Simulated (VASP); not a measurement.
# From one sheet to two: 1T-TiSe2 monolayer, part 2 of 5

What are the lattice, gap and band positions of 1T-TiSe2 monolayer, and what does a second sheet change?

VASP 6.6.1, plane waves and PAW; the level of theory is named at each step.

So far. Step 2 (Relaxing the monolayer): The run ended after 8 ionic steps, 0.035 eV below its first step, once forces and stress met EDIFFG = -0.015. Step 3 (A second relaxation): The start already met the threshold, so nothing moved.

## Step 4: Potential and states of the slab

Level of this step: PBE with D3(BJ), no spin polarisation; plane waves and PAW (Ti, Se) (VASP).

A static run writes the electrostatic potential without exchange and correlation (LVHAR), which is flat in the vacuum and gives the level to count from. The dipole correction cancels the field that unlike faces would set up across the vacuum.

Input file INCAR:

```
SYSTEM = TiSe2
PREC = Normal
ENCUT = 350
EDIFF = 1E-06
NELM = 120
ISMEAR = 0
SIGMA = 0.03
LREAL = .FALSE.
ALGO = Fast
GGA = PE
IVDW = 12
NBANDS = 14
LASPH = .TRUE.
LORBIT = 11
LWAVE = .FALSE.
LCHARG = .TRUE.
IDIPOL = 3
LDIPOL = .TRUE.
DIPOL = 0.5 0.5 0.5
LVHAR = .TRUE.
LVACPOTAV = .TRUE.
NEDOS = 1500
LELF = .TRUE.
```

Input file POSCAR:

```
TiSe2
1.0
    3.4617157883      0.0000000000      0.0000000000
   -1.7308578941      2.9979338133      0.0000000000
    0.0000000000      0.0000000000     22.0000000000
Ti Se
1 2
Direct
    0.0000000000      0.0000000000      0.5000000000
    0.3333333333      0.6666666667      0.4284213843
    0.6666666667      0.3333333333      0.5715786157
```

Input file KPOINTS:

```
Automatic mesh
0
Gamma
12 12 1
0 0 0
```

Input file KPOINTS_OPT:

```
Line mode
14
Line-mode
Reciprocal
  0.00000000   0.00000000   0.00000000 GAMMA
  0.50000000   0.00000000   0.00000000 M

  0.50000000   0.00000000   0.00000000 M
  0.33333333   0.33333333   0.00000000 K

  0.33333333   0.33333333   0.00000000 K
  0.00000000   0.00000000   0.00000000 GAMMA
```

Potentials, in the order of the species: Ti and Se (PBE family, release 64).

Command:

```console
$ mpirun -np 4 vasp_std
```

The log of the run:

```text
[banner, memory and clock lines left out]
running    4 mpi-ranks, on    1 nodes
 distrk:  each k-point on    4 cores,    1 groups
 distr:  one band on    1 cores,    4 groups

 POSCAR found type information on POSCAR TiSe
 POSCAR found :  2 types and       3 ions
 LDA part: xc-table for (Slater+PW92), standard interpolation
|                                                                             |
|           W    W    AA    RRRRR   N    N  II  N    N   GGGG   !!!           |
|           W    W   A  A   R    R  NN   N  II  NN   N  G    G  !!!           |
|           W    W  A    A  R    R  N N  N  II  N N  N  G       !!!           |
|           W WW W  AAAAAA  RRRRR   N  N N  II  N  N N  G  GGG   !            |
|           WW  WW  A    A  R   R   N   NN  II  N   NN  G    G                |
|           W    W  A    A  R    R  N    N  II  N    N   GGGG   !!!           |
|                                                                             |
|     The number of bands has been changed from the values supplied in        |
|     The orbitals not found in the WAVECAR file will be initialized with     |
|     random numbers, which is usually adequate. For correlated               |
|     calculations, however, you should redo the groundstate calculation.     |
|     I found NBANDS = 14. Now, NBANDS = 16.                                  |
|                                                                             |

 POSCAR, INCAR and KPOINTS ok, starting setup
 FFT: planning ... GRIDC
 FFT: planning ... GRID_SOFT
 FFT: planning ... GRID
 WAVECAR not read
 entering main loop
       N       E                     dE             d eps       ncg     rms          rms(c)
DAV:   1     0.966980622657E+02    0.96698E+02   -0.39118E+03   624   0.517E+02
DAV:   2    -0.660666609261E+01   -0.10330E+03   -0.93177E+02   824   0.132E+02
DAV:   3    -0.206769684260E+02   -0.14070E+02   -0.13779E+02   752   0.554E+01
DAV:   4    -0.210167068631E+02   -0.33974E+00   -0.33944E+00   776   0.104E+01
DAV:   5    -0.210225320850E+02   -0.58252E-02   -0.58246E-02   800   0.126E+00    0.152E+01
RMM:   6    -0.194601709266E+02    0.15624E+01   -0.10614E+01   674   0.195E+01    0.774E+00
RMM:   7    -0.189093649388E+02    0.55081E+00   -0.22002E+00   617   0.804E+00    0.805E+00
RMM:   8    -0.180647682162E+02    0.84460E+00   -0.13788E+00   668   0.747E+00    0.160E+00
RMM:   9    -0.180564401992E+02    0.83280E-02   -0.11322E-01   711   0.230E+00    0.111E+00
RMM:  10    -0.180403751486E+02    0.16065E-01   -0.33694E-02   720   0.108E+00    0.206E-01
RMM:  11    -0.180402931136E+02    0.82035E-04   -0.51455E-03   736   0.452E-01    0.169E-01
RMM:  12    -0.180404011691E+02   -0.10806E-03   -0.26380E-03   728   0.269E-01    0.147E-01
RMM:  13    -0.180403716053E+02    0.29564E-04   -0.49933E-04   730   0.136E-01    0.208E-02
RMM:  14    -0.180410340411E+02   -0.66244E-03   -0.46408E-04   724   0.846E-02    0.196E-02
RMM:  15    -0.180411326893E+02   -0.98648E-04   -0.67246E-05   748   0.364E-02    0.255E-02
RMM:  16    -0.180412349465E+02   -0.10226E-03   -0.22851E-05   722   0.251E-02    0.747E-03
RMM:  17    -0.180413362785E+02   -0.10133E-03   -0.12058E-05   712   0.146E-02    0.852E-03
RMM:  18    -0.180413489931E+02   -0.12715E-04   -0.26246E-06   612   0.991E-03    0.207E-03
RMM:  19    -0.180413677882E+02   -0.18795E-04   -0.13978E-06   581   0.324E-03    0.715E-04
RMM:  20    -0.180413718955E+02   -0.41073E-05   -0.23602E-07   488   0.187E-03    0.875E-04
RMM:  21    -0.180413729269E+02   -0.10314E-05   -0.78387E-08   424   0.136E-03    0.146E-04
RMM:  22    -0.180413733203E+02   -0.39343E-06   -0.12102E-08   286   0.878E-04
|                                                                             |
|           W    W    AA    RRRRR   N    N  II  N    N   GGGG   !!!           |
|           W    W   A  A   R    R  NN   N  II  NN   N  G    G  !!!           |
|           W    W  A    A  R    R  N N  N  II  N N  N  G       !!!           |
|           W WW W  AAAAAA  RRRRR   N  N N  II  N  N N  G  GGG   !            |
|           WW  WW  A    A  R   R   N   NN  II  N   NN  G    G                |
|           W    W  A    A  R    R  N    N  II  N    N   GGGG   !!!           |
|                                                                             |
|     Did not find any points to average over, which means that no vacuum     |
|     field-free region was found. Please increase the size of  your cell     |
|     in the dimension of the dipole correction to obtain accurate            |
|     workfunction values.                                                    |
|                                                                             |

   1 F= -.18971424E+02 E0= -.18971203E+02  d E =-.443225E-03
 Start KPOINTS_OPT (optional k-point list driver)
k-point batch [1-19\42]
       N       E                     dE             ncg
DAV:   1    -0.559648447393E+03   -0.57975E+04      616
DAV:   2    -0.216828105768E+04   -0.16086E+04      800
DAV:   3    -0.237373300018E+04   -0.20545E+03      752
DAV:   4    -0.237882392160E+04   -0.50909E+01      736
DAV:   5    -0.237890462268E+04   -0.80701E-01      736
DAV:   6    -0.237890654839E+04   -0.19257E-02      752
DAV:   7    -0.237890660897E+04   -0.60584E-04      816
DAV:   8    -0.237890661081E+04   -0.18350E-05      664
DAV:   9    -0.237890661093E+04   -0.12744E-06      488
[...]
k-point batch [39-42\42]
       N       E                     dE             ncg
DAV:   1     0.565082383752E+04   -0.24089E+03      128
DAV:   2     0.536426799520E+04   -0.28656E+03      152
DAV:   3     0.532613099493E+04   -0.38137E+02      168
DAV:   4     0.532478595876E+04   -0.13450E+01      136
DAV:   5     0.532476186084E+04   -0.24098E-01      144
DAV:   6     0.532476107982E+04   -0.78102E-03      144
DAV:   7     0.532476104698E+04   -0.32841E-04      152
DAV:   8     0.532476104570E+04   -0.12781E-05      144
DAV:   9     0.532476104564E+04   -0.55066E-07       64
```

Wall time 14 s (4 MPI ranks of Intel Xeon Platinum 8488C (Sapphire Rapids), shared host); peak memory 0.57 GiB; 44 s of CPU time.

Parts of OUTCAR (step 4):

```text
The static configuration has the point symmetry D_3d.

 Found     19 irreducible k-points:

   k-points           NKPTS =     19   k-points in BZ     NKDIM =     19   number of bands    NBANDS=     16

   NELECT =      16.0000    total number of electrons

 E-fermi :  -2.8642

 k-point     1 :       0.0000    0.0000    0.0000
  band No.  band energies     occupation
    ...
      2     -15.7268      2.00000
      3      -7.4498      2.00000
      4      -4.8481      2.00000
      5      -4.8481      2.00000
      6      -4.3978      2.00000
      7      -2.3059      0.00000
      8      -2.3059      0.00000
      9      -2.1173      0.00000
     10      -2.1173      0.00000
     11      -2.0890      0.00000
    ...

 k-point     2 :       0.0833    0.0000    0.0000
  band No.  band energies     occupation
    ...
      3      -7.3523      2.00000
      4      -5.2524      2.00000
      5      -4.8289      2.00000
      6      -4.0915      2.00000
      7      -3.0904      2.00000
      8      -2.7588      0.00000
      9      -2.2156      0.00000
     10      -1.7133      0.00000
     11      -1.6884      0.00000
     12       0.3526      0.00000
    ...

 Edisp (eV)   -0.93005

  Total       0.00659     0.00659    -0.03977     0.00000    -0.00000    -0.00000
  in kB       0.04628     0.04628    -0.27907     0.00000    -0.00000    -0.00000
  external pressure =       -0.06 kB  Pullay stress =        0.00 kB

 POSITION                                       TOTAL-FORCE (eV/Angst)
 -----------------------------------------------------------------------------------
      0.00000      0.00000     11.00000        -0.000000      0.000000      0.000000
     -0.00000      1.99862      9.42527         0.000000     -0.000000      0.008588
      1.73086      0.99931     12.57473        -0.000000      0.000000     -0.008588
 -----------------------------------------------------------------------------------
    total drift:                                0.000000      0.000000      0.000000

  FREE ENERGIE OF THE ION-ELECTRON SYSTEM (eV)
  ---------------------------------------------------
  free  energy   TOTEN  =       -18.9714241326 eV

  energy  without entropy=      -18.9709809078  energy(sigma->0) =      -18.97120252

 vacuum level on the upper side and lower side of the slab         2.439         2.439

[... 11 parts as in an earlier step ...]

[... 3 further parts left out ...]
```

This step gave:

```yaml
electronic_cycles: 22
vacuum_levels: 2.439, 2.439 eV
work_functions_of_the_upper_and_lower_face: 5.303, 5.303 eV
```

Electronic bands along the path, in eV, zero at the Fermi level; # counts the bands kept:

```
          point     #3     #4     #5     #6     #7    #8    #9   #10
              Γ  -1.98  -1.53   0.56   0.56   0.75  0.75  0.78  3.62
0.54 of the way  -2.94  -1.96  -1.19  -0.74   0.25  1.59  1.64  2.74
              M  -2.72  -2.20  -1.89  -0.86  -0.07  1.51  1.93  3.48
0.54 of the way  -2.78  -2.56  -2.25  -2.00   0.82  1.58  1.75  2.81
              K  -3.97  -2.74  -2.28  -2.28   1.35  1.52  1.52  3.02
0.54 of the way  -2.80  -1.90  -1.60  -0.94   0.71  1.29  1.75  2.73
              Γ  -1.98  -1.53   0.56   0.56   0.75  0.75  0.78  3.62
```

Of the projections kept (Ti, Se), the largest for each band there; the rest of the weight can lie on other orbitals:

```
point       #3       #4       #5       #6       #7       #8       #9      #10
    Γ  Ti 0.63  Se 0.90  Ti 0.97  Ti 0.97  Se 0.93  Se 0.93  Ti 0.90  Ti 0.53
    M  Se 0.52  Ti 0.55  Se 0.79  Se 0.82  Ti 0.87  Ti 1.00  Ti 0.96  Ti 0.66
    K  Se 0.61  Se 0.75  Se 0.60  Se 0.60  Ti 0.96  Ti 0.89  Ti 0.89  Ti 0.81
    Γ  Ti 0.63  Se 0.90  Ti 0.97  Ti 0.97  Se 0.93  Se 0.93  Ti 0.90  Ti 0.53
```

Zero at the Fermi level. Planar average of the electrostatic potential against height:

height (Å), planar average of the electrostatic potential (eV) and a bar from the least value:
```
        0       5.30 ##############################
        1       5.30 ##############################
        2       5.30 ##############################
        3       5.30 ##############################
        4       5.30 ##############################
        5       5.30 ##############################
        6       5.30 ##############################
        7       5.27 ##############################
        8       4.63 ############################
        9      -6.08 #
       10      -6.48 
       11      -3.59 #######
       12      -6.48 
       13      -6.08 #
       14       4.63 ############################
       15       5.27 ##############################
       16       5.30 ##############################
       17       5.30 ##############################
       18       5.30 ##############################
       19       5.30 ##############################
       20       5.30 ##############################
       21       5.30 ##############################
```

Density of states in the PAW spheres, an atom over height of the layer and energy from the Fermi level.

Ten even steps from '_' (0.00 states/eV) to '@' (1.51 states/eV), each cell a mean:
```
__%%__
__--__
__..__
::::::
==--==
--::--
**@@**
++@@++
==**==
::--::
..::..
++**++
::--::
......
__..__
______
______
______
______
______
______
______
```
Columns: height of the layer (Å) from 9.4 to 12.6; rows upwards: energy from the Fermi level (eV) from -7.9 to 0.5.

Valence density in the ca plane at fractional y = 0.000, with atoms of Ti within 0.2 Å of it. It is the smooth field of the valence electrons, not physical close to the nuclei.

Ten steps, logarithmic in the rise over the least value, from '0' (0.0 e/Å³) to '9' (1.1 e/Å³), each cell a mean:
```
00000000000000001234557999755432100000000000
00000000000000012345667777666543210000000000
00000000000000013467776656677664310000000000
00000000000000023567877656778765310000000000
00000000000000023578877656778775320000000000
00000000000000013567776656677765310000000000
00000000000000012456666666666654210000000000
00000000000000011345567888765543110000000000
00000000000000001234557999755432100000000000
```
Columns run along c (16.0 Å, from fractional 0.10 to 0.83 of the cell), rows up along a (3.5 Å). Atoms in or near the plane, at fractional coordinates: Ti at (0.50, 0.00).

ELF in the ca plane at fractional y = 0.000, with atoms of Ti within 0.2 Å of it. It is the smooth field of the valence electrons, not physical close to the nuclei.

Values, 5 rows by 16 columns, each cell a mean:
```
0.00 0.00 0.00 0.00 0.00 0.01 0.10 0.26 0.08 0.08 0.26 0.11 0.01 0.00 0.00 0.00
0.00 0.00 0.00 0.00 0.00 0.09 0.49 0.70 0.37 0.36 0.70 0.50 0.10 0.01 0.00 0.00
0.00 0.00 0.00 0.00 0.01 0.17 0.66 0.78 0.50 0.48 0.78 0.67 0.18 0.01 0.00 0.00
0.00 0.00 0.00 0.00 0.00 0.05 0.35 0.60 0.27 0.26 0.60 0.36 0.06 0.00 0.00 0.00
0.00 0.00 0.00 0.00 0.00 0.01 0.06 0.15 0.03 0.03 0.15 0.06 0.01 0.00 0.00 0.00
```
Columns run along c (16.0 Å, from fractional 0.10 to 0.83 of the cell), rows up along a (3.5 Å). Atoms in or near the plane, at fractional coordinates: Ti at (0.50, 0.00).

The map of layer states is cut here 0.5 eV above the Fermi level, so it leaves out the states above that.

The vacuum level lies 5.30 eV above the Fermi level at the upper face; both faces agree, as the slab has next to no dipole.

The program found no field-free point at its default tolerance, but its printed level agrees with the flat part of the planar average.

On this mesh the fine structure of the density of states is sampling noise, and high empty states may be cut by the number of bands.

## Step 5: The slab in a field, field -0.1

A field across the slab, with the atoms held, gives the electronic response: the dipole changes linearly with the field, and the energy has a linear term from the slab's own dipole and a quadratic one from its polarisability.

Changes to INCAR since step 4:

```diff
@@ -15,3 +15,4 @@
 LWAVE = .FALSE.
-LCHARG = .TRUE.
+LCHARG = .FALSE.
+KPAR = 4
 IDIPOL = 3
@@ -19,5 +20,2 @@
 DIPOL = 0.5 0.5 0.5
-LVHAR = .TRUE.
-LVACPOTAV = .TRUE.
-NEDOS = 1500
-LELF = .TRUE.
+EFIELD = -0.1
```

POSCAR is that of step 4.

KPOINTS is that of step 4.

Command:

```console
$ mpirun -np 4 vasp_std
```

The log of the run:

```text
[... set-up lines as in an earlier step ...]
 entering main loop
       N       E                     dE             d eps       ncg     rms          rms(c)
DAV:   1     0.103234857886E+03    0.10323E+03   -0.40155E+03   532   0.597E+02
DAV:   2    -0.566659687554E+01   -0.10890E+03   -0.10132E+03   750   0.151E+02
DAV:   3    -0.206088002017E+02   -0.14942E+02   -0.14470E+02   736   0.631E+01
DAV:   4    -0.210240017571E+02   -0.41520E+00   -0.41484E+00   646   0.126E+01
[...]
RMM:  19    -0.180429120877E+02   -0.31841E-04   -0.45852E-06   580   0.102E-02    0.244E-03
RMM:  20    -0.180429172398E+02   -0.51521E-05   -0.77544E-07   440   0.576E-03    0.255E-03
RMM:  21    -0.180429178023E+02   -0.56247E-06   -0.28657E-07   358   0.272E-03
   1 F= -.18972969E+02 E0= -.18972747E+02  d E =-.443226E-03
```

Wall time 10 s (4 MPI ranks); peak memory 0.74 GiB.

OUTCAR, selected parts (step 5):

```text
 Edisp (eV)   -0.93005

  Total       0.00750     0.00750    -0.04109     0.00000     0.00000     0.00000
  in kB       0.05263     0.05263    -0.28833     0.00000     0.00000     0.00000
  external pressure =       -0.06 kB  Pullay stress =        0.00 kB

 POSITION                                       TOTAL-FORCE (eV/Angst)
 -----------------------------------------------------------------------------------
      0.00000      0.00000     11.00000         0.000000     -0.000000      0.018844
     -0.00000      1.99862      9.42527         0.000000     -0.000000     -0.000827
      1.73086      0.99931     12.57473        -0.000000      0.000000     -0.018018
 -----------------------------------------------------------------------------------
    total drift:                               -0.000000      0.000000     -0.000012

  FREE ENERGIE OF THE ION-ELECTRON SYSTEM (eV)
  ---------------------------------------------------
  free  energy   TOTEN  =       -18.9729686146 eV

  energy  without entropy=      -18.9725253889  energy(sigma->0) =      -18.97274700

[... 2 parts as in an earlier step ...]

[... 1 further part left out ...]
[key lines of the parts left out:]
E-fermi :  -2.8646
```

This step gave:

- electronic cycles: 21
- Fermi energy: -2.865 eV
- dipole moment: 0, 0, -0.03090 e·Å

VASP counts the dipole in electrons times Å, so a positive number points the physical dipole along −c. A positive EFIELD is likewise a physical field along −c.

Energy at zero smearing: -18.97275 eV.

## Step 6: The slab in a field, field 0.1

Changes to INCAR since step 5:

```diff
@@ -20,2 +20,2 @@
 DIPOL = 0.5 0.5 0.5
-EFIELD = -0.1
+EFIELD = 0.1
```

POSCAR is that of step 5.

KPOINTS is that of step 5.

Command:

```console
$ mpirun -np 4 vasp_std
```

The log of the run:

```text
[... set-up lines as in an earlier step ...]
 entering main loop
       N       E                     dE             d eps       ncg     rms          rms(c)
DAV:   1     0.103301099720E+03    0.10330E+03   -0.40128E+03   532   0.597E+02
DAV:   2    -0.590769953226E+01   -0.10921E+03   -0.10207E+03   760   0.150E+02
DAV:   3    -0.206272053362E+02   -0.14720E+02   -0.14444E+02   714   0.633E+01
DAV:   4    -0.210241179326E+02   -0.39691E+00   -0.39662E+00   664   0.123E+01
[...]
RMM:  19    -0.180429117642E+02   -0.29955E-04   -0.45248E-06   571   0.102E-02    0.251E-03
RMM:  20    -0.180429173915E+02   -0.56273E-05   -0.78059E-07   433   0.602E-03    0.271E-03
RMM:  21    -0.180429178011E+02   -0.40966E-06   -0.27765E-07   356   0.271E-03
   1 F= -.18972969E+02 E0= -.18972747E+02  d E =-.443226E-03
```

Run time: 10 s. Hardware: 4 MPI ranks; peak memory 0.72 GiB.

Parts of OUTCAR (step 6):

```text
 Edisp (eV)   -0.93005

  Total       0.00754     0.00754    -0.04089     0.00000    -0.00000    -0.00000
  in kB       0.05292     0.05292    -0.28697     0.00000    -0.00000    -0.00000
  external pressure =       -0.06 kB  Pullay stress =        0.00 kB

 POSITION                                       TOTAL-FORCE (eV/Angst)
 -----------------------------------------------------------------------------------
      0.00000      0.00000     11.00000         0.000000      0.000000     -0.018844
     -0.00000      1.99862      9.42527        -0.000000      0.000000      0.018028
      1.73086      0.99931     12.57473        -0.000000     -0.000000      0.000816
 -----------------------------------------------------------------------------------
    total drift:                                0.000000     -0.000000      0.000009

  FREE ENERGIE OF THE ION-ELECTRON SYSTEM (eV)
  ---------------------------------------------------
  free  energy   TOTEN  =       -18.9729686134 eV

  energy  without entropy=      -18.9725253877  energy(sigma->0) =      -18.97274700

[... 2 parts as in an earlier step ...]

[... 1 further part left out ...]
[key lines of the parts left out:]
E-fermi :  -2.8647
```

This step gave:

```yaml
dipole_moment: 0, 0, 0.03090 e·Å
```

Energy at zero smearing: -18.97275 eV.

(Part 2 of 5 ends here.)

[Lines on the potential files, build, host, timing and source positions are cut from VASP's logs without a mark.]

[Logs are printed without paths, hosts, clocks, repeated set-up lines and the standing remarks that a program may print on its own settings, such as how far it seeks lower states.]

[Hosts, paths, dates, database ids (printed as entryN), source tags and the programs' standing remarks are cut or masked in the printed files.]

[Runs that stopped without an error message from VASP are left out.]

[In band tables of VASP the shares of atoms and orbitals are scaled to a sum of 1 inside the atoms' spheres.]
